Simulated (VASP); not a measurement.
```
CELL_PARAMETERS angstrom
      1.94310    -3.36555     0.00000
      1.94310     3.36555     0.00000
      0.00000     0.00000     6.26280
ATOMIC_POSITIONS crystal
  Sn 0.00000 0.00000 0.00000
  Se 0.33333 0.66667 0.25000
  Se 0.66667 0.33333 0.75000
```

Method: PBE GGA, VASP's PBE PAW potentials (set 64) (plane waves; VASP). Numerical set-up: 400 eV cut-off, 5×5×3 Γ-centred mesh, Gaussian smearing of 0.050 eV, potentials Sn_d Se.

Energy and stress use the plane-wave basis of the starting cell.

### Question
The ions, cell shape and volume are relaxed. Predict the relaxed structure.

### Answer

```
CELL_PARAMETERS angstrom
      1.94085    -3.36165     0.00000
      1.94085     3.36165     0.00000
      0.00000     0.00000     6.79881
ATOMIC_POSITIONS crystal
  Sn 0.00000 0.00000 0.00000
  Se 0.33333 0.66667 0.23386
  Se 0.66667 0.33333 0.76614
```
Space group P-3m1 (164), at a tolerance of 0.03 Å.

### Question
How do energy and volume change from the first to the last step?

### Answer
The energy (σ→0) changes by -6.9 meV/atom and the volume by +8.3 %, in 13 ionic steps.

The compound is SnSe2 in the 1T layered structure. No dispersion correction was used, and plain PBE hardly binds such layers, so the growth along c is a fault of the functional and not the crystal's real spacing. Symmetry was kept, so distortions that lower it aren't found.
